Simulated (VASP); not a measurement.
OSZICAR of a VASP run on HgPd (space group P4/mmm):

**OSZICAR**
```
       N       E                     dE             d eps       ncg     rms          rms(c)
DAV:   1     0.116482766288E+03    0.11648E+03   -0.10528E+04   588   0.118E+03
DAV:   2    -0.419683248899E+01   -0.12068E+03   -0.11540E+03   568   0.295E+02
DAV:   3    -0.606093635150E+01   -0.18641E+01   -0.18620E+01   680   0.432E+01
DAV:   4    -0.606700232228E+01   -0.60660E-02   -0.60658E-02   603   0.208E+00
DAV:   5    -0.606708615055E+01   -0.83828E-04   -0.83828E-04   708   0.280E-01    0.829E+00
DAV:   6    -0.577736217835E+01    0.28972E+00   -0.93670E-01   617   0.159E+01    0.698E+00
DAV:   7    -0.574495221970E+01    0.32410E-01   -0.20628E-01   554   0.483E+00    0.340E+00
DAV:   8    -0.573431648354E+01    0.10636E-01   -0.32372E-02   589   0.243E+00    0.113E+00
DAV:   9    -0.573354037433E+01    0.77611E-03   -0.57330E-03   603   0.117E+00    0.120E-01
DAV:  10    -0.573352175507E+01    0.18619E-04   -0.15010E-04   631   0.109E-01    0.577E-02
DAV:  11    -0.573353266155E+01   -0.10906E-04   -0.22875E-05   596   0.607E-02    0.568E-03
DAV:  12    -0.573353269368E+01   -0.32132E-07   -0.14617E-06   418   0.179E-02
   1 F= -.57335327E+01 E0= -.57325391E+01  d E =-.298072E-02
```

**Question.** Which electronic solver shows in the log?

**Answer.** It is blocked Davidson (ALGO = Normal, or the opening steps of other solvers). The INCAR had ALGO = Normal.

**Question.** Can the final energy be trusted as converged?

**Answer.** Only as far as the electronic loop goes, which met its threshold. That doesn't show convergence with the k-mesh, which is coarse here for a metal (5×5×4, against 11×11×9 in the base run). It stopped with EDIFF = 1E-6, NELM = 100 (PBE GGA, plane waves, VASP's PBE PAW potentials (set 64)).

The structure comes from a computed database's HgPd entry (P4/mmm); how it stands against other phases isn't given here. The cell was not relaxed at this level. The run is one of a series of settings (KGAMMA = .TRUE., KSPACING = 0.5, KPOINTS file removed against the base run), some of them coarse on purpose.
